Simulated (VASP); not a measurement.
Calculation: revTPSS meta-GGA, VASP's PBE PAW potentials (set 64) (plane waves; VASP).

The input files of a VASP run:

File POSCAR:
```
LiF
1.9934160
  0.0000000000   1.0000000339   1.0000000339
  1.0000000339   0.0000000000   1.0000000339
  1.0000000339   1.0000000339   0.0000000000
Li F
1 1
Direct
  0.0000000000   0.0000000000   0.0000000000
  0.5000000000   0.5000000000   0.5000000000
```

KPOINTS:
```
Automatic
0
G
  13 13 13
0 0 0
```

File KPOINTS_OPT:
```
k-points along high-symmetry lines
10
Line-mode
Reciprocal
  0.000000   0.000000   0.000000 ! GAMMA
  0.500000   0.000000   0.500000 ! X

  0.500000   0.000000   0.500000 ! X
  0.625000   0.250000   0.625000 ! U

  0.375000   0.375000   0.750000 ! K
  0.000000   0.000000   0.000000 ! GAMMA

  0.000000   0.000000   0.000000 ! GAMMA
  0.500000   0.500000   0.500000 ! L

  0.500000   0.500000   0.500000 ! L
  0.500000   0.250000   0.750000 ! W

  0.500000   0.250000   0.750000 ! W
  0.500000   0.000000   0.500000 ! X
```

INCAR:
```
SYSTEM = LiF
PREC = Accurate; ENCUT = 520; LREAL = .FALSE.
LASPH = .TRUE.
EDIFF = 1E-7; NELM = 100; ALGO = Normal
LMIXTAU = .TRUE.
ISMEAR = -5
METAGGA = RTPSS
ISIF = 2
LWAVE = .FALSE.; LCHARG = .FALSE.; LORBIT = 11
NEDOS = 601
```

POTCAR, in this order: Li_sv F (PBE.64 set). Program: vasp_std.

The run wrote:

File OUTCAR:
```
 ion  position               nearest neighbor table
   1  0.000  0.000  0.000-   2 1.99   2 1.99   2 1.99   2 1.99   2 1.99   2 1.99
   2  0.500  0.500  0.500-   1 1.99   1 1.99   1 1.99   1 1.99   1 1.99   1 1.99
  LATTYP: Found a face centered cubic cell.
 ALAT       =     3.9868321350
 Subroutine PRICEL returns:
 Original cell was already a primitive cell.
 Subroutine GETGRP returns: Found 48 space group operations
The static configuration has the point symmetry O_h .
The dynamic configuration has the point symmetry O_h .
 Subroutine INISYM returns: Found 48 space group operations
 Subroutine IBZKPT returns following result:
 Found     84 irreducible k-points:

 Following reciprocal coordinates:
            Coordinates               Weight
  0.000000  0.000000  0.000000      1.000000
  0.076923  0.000000  0.000000      8.000000
  0.153846  0.000000  0.000000      8.000000
  0.230769  0.000000  0.000000      8.000000
  0.307692  0.000000  0.000000      8.000000
  0.384615  0.000000  0.000000      8.000000
  0.461538  0.000000  0.000000      8.000000
  0.076923  0.076923  0.000000      6.000000
  0.153846  0.076923  0.000000     24.000000
  0.230769  0.076923  0.000000     24.000000
  0.307692  0.076923  0.000000     24.000000
  0.384615  0.076923  0.000000     24.000000
  0.461538  0.076923  0.000000     24.000000
 -0.461538  0.076923  0.000000     24.000000
 -0.384615  0.076923  0.000000     24.000000
 -0.307692  0.076923  0.000000     24.000000
 -0.230769  0.076923  0.000000     24.000000
 -0.153846  0.076923  0.000000     24.000000
 -0.076923  0.076923  0.000000     12.000000
  0.153846  0.153846  0.000000      6.000000
  0.230769  0.153846  0.000000     24.000000
  0.307692  0.153846  0.000000     24.000000
  0.384615  0.153846  0.000000     24.000000
  0.461538  0.153846  0.000000     24.000000
 -0.461538  0.153846  0.000000     24.000000
 -0.384615  0.153846  0.000000     24.000000
 -0.307692  0.153846  0.000000     24.000000
 -0.230769  0.153846  0.000000     24.000000
 -0.153846  0.153846  0.000000     12.000000
  0.230769  0.230769  0.000000      6.000000
  0.307692  0.230769  0.000000     24.000000
  0.384615  0.230769  0.000000     24.000000
  0.461538  0.230769  0.000000     24.000000
 -0.461538  0.230769  0.000000     24.000000
 -0.384615  0.230769  0.000000     24.000000
 -0.307692  0.230769  0.000000     24.000000
 -0.230769  0.230769  0.000000     12.000000
  0.307692  0.307692  0.000000      6.000000
  0.384615  0.307692  0.000000     24.000000
  0.461538  0.307692  0.000000     24.000000
   k-points           NKPTS =     84   k-points in BZ     NKDIM =     84   number of bands    NBANDS=      9
   number of dos      NEDOS =    601   number of ions     NIONS =      2
   total plane-waves  NPLWV =  13824
   dimension x,y,z NGX =    24 NGY =   24 NGZ =   24
   dimension x,y,z NGXF=    48 NGYF=   48 NGZF=   48
   ions per type =               1   1
   PREC   = accura    normal or accurate (medium, high low for compatibility)
   ISTART =      0    job   : 0-new  1-cont  2-samecut
   ICHARG =      2    charge: 1-file 2-atom 10-const
   ISPIN  =      1    spin polarized calculation?
   LNONCOLLINEAR =      F non collinear calculations
   LSORBIT =      F    spin-orbit coupling
   INIWAV =      1    electr: 0-lowe 1-rand  2-diag
   ENCUT  =  520.0 eV  38.22 Ry    6.18 a.u.   5.24  5.24  5.24*2*pi/ulx,y,z
   NELM   =    100;   NELMIN=  2; NELMDL= -5     # of ELM steps
   EDIFF  = 0.1E-06   stopping-criterion for ELM
   LREAL  =      F    real-space projection
   NLSPLINE    = F    spline interpolate recip. space projectors
   LMAXMIX     =    2 max onsite mixed and CHGCAR
...
```

**OSZICAR**
```
       N       E                     dE             d eps       ncg     rms          rms(c)
DAV:   1     0.408802024836E+03    0.40880E+03   -0.24609E+07  1512   0.492E+07
DAV:   2    -0.339431841117E+04   -0.38031E+04   -0.37854E+04  2948   0.151E+04
DAV:   3     0.506809673411E+02    0.34450E+04   -0.12961E+04  2693   0.897E+03
DAV:   4    -0.340433850285E+04   -0.34550E+04   -0.34677E+04  2534   0.127E+03
DAV:   5    -0.368266902046E+04   -0.27833E+03   -0.39432E+04  2555   0.281E+03    0.118E+01
DAV:   6    -0.137467622235E+02    0.36689E+04   -0.72493E+02  1778   0.226E+02    0.131E+01
DAV:   7    -0.129134205804E+02    0.83334E+00   -0.11518E+01  1807   0.437E+01    0.876E+00
DAV:   8    -0.117412004660E+02    0.11722E+01   -0.62799E+00  1923   0.226E+01    0.157E+00
DAV:   9    -0.128624204292E+02   -0.11212E+01   -0.63499E+00  1594   0.188E+01    0.410E+00
DAV:  10    -0.123181554341E+02    0.54426E+00   -0.15640E+01  1520   0.332E+01    0.475E+00
DAV:  11    -0.118892409029E+02    0.42891E+00   -0.23909E+00  1658   0.139E+01    0.726E-01
DAV:  12    -0.119801835368E+02   -0.90943E-01   -0.25504E-01  1790   0.589E+00    0.494E-01
DAV:  13    -0.119684258993E+02    0.11758E-01   -0.21830E-02  1541   0.216E+00    0.510E-01
DAV:  14    -0.119598057178E+02    0.86202E-02   -0.14549E-02  2157   0.848E-01    0.251E-01
DAV:  15    -0.119870827799E+02   -0.27277E-01   -0.66965E-02  1767   0.358E+00    0.308E-01
DAV:  16    -0.119784270739E+02    0.86557E-02   -0.16983E-02  1626   0.179E+00    0.173E-01
DAV:  17    -0.119809074234E+02   -0.24803E-02   -0.12121E-03  1624   0.562E-01    0.140E-01
DAV:  18    -0.119847463185E+02   -0.38389E-02   -0.46600E-03  1741   0.110E+00    0.958E-02
DAV:  19    -0.119849797910E+02   -0.23347E-03   -0.43265E-04  1648   0.354E-01    0.519E-02
DAV:  20    -0.119847980018E+02    0.18179E-03   -0.20257E-04  1521   0.191E-01    0.346E-02
DAV:  21    -0.119849124450E+02   -0.11444E-03   -0.12107E-04  1567   0.206E-01    0.128E-02
DAV:  22    -0.119849226954E+02   -0.10250E-04   -0.17664E-05  1828   0.703E-02    0.463E-03
DAV:  23    -0.119849209161E+02    0.17793E-05   -0.24746E-06  1531   0.205E-02    0.148E-03
DAV:  24    -0.119849217685E+02   -0.85243E-06   -0.50171E-07  1817   0.102E-02    0.136E-03
DAV:  25    -0.119849215167E+02    0.25176E-06   -0.13504E-07  1531   0.496E-03    0.363E-04
DAV:  26    -0.119849215873E+02   -0.70573E-07   -0.74314E-08  1538   0.472E-03
   1 F= -.11984922E+02 E0= -.11984922E+02  d E =0.000000E+00
       N       E                     dE             ncg
```

File OUTCAR:
```
------------------------ aborting loop because EDIFF is reached ----------------------------------------
  FORCE on cell =-STRESS in cart. coord.  units (eV):
  Direction    XX          YY          ZZ          XY          YZ          ZX
  --------------------------------------------------------------------------------------
  Total       -0.0033478     -0.0033478     -0.0033478      0.0000000      0.0000000     -0.0000000
  in kB       -0.3385704     -0.3385704     -0.3385704      0.0000000      0.0000000     -0.0000000
  external PRESSURE =      -0.3385704 kB  Pullay stress =       0.0000000 kB
  volume of cell :       15.84
      direct lattice vectors                 reciprocal lattice vectors
     0.000000000  1.993416068  1.993416068    -0.250825710  0.250825710  0.250825710
     1.993416068  0.000000000  1.993416068     0.250825710 -0.250825710  0.250825710
     1.993416068  1.993416068  0.000000000     0.250825710  0.250825710 -0.250825710
  FREE ENERGIE OF THE ION-ELECTRON SYSTEM (eV)
  ---------------------------------------------------
  free  energy   TOTEN  =       -11.9849215873 eV

  energy  without entropy=      -11.9849215873  energy(sigma->0) =      -11.98492159

 total charge

# of ion       s       p       d       tot
------------------------------------------
    1        2.020   0.043   0.000   2.063
    2        1.691   4.393   0.000   6.084
--------------------------------------------------
tot          3.711   4.437   0.000   8.148
```
(Selected blocks of OUTCAR.)

The compound is LiF in the rock salt structure. It was relaxed first.
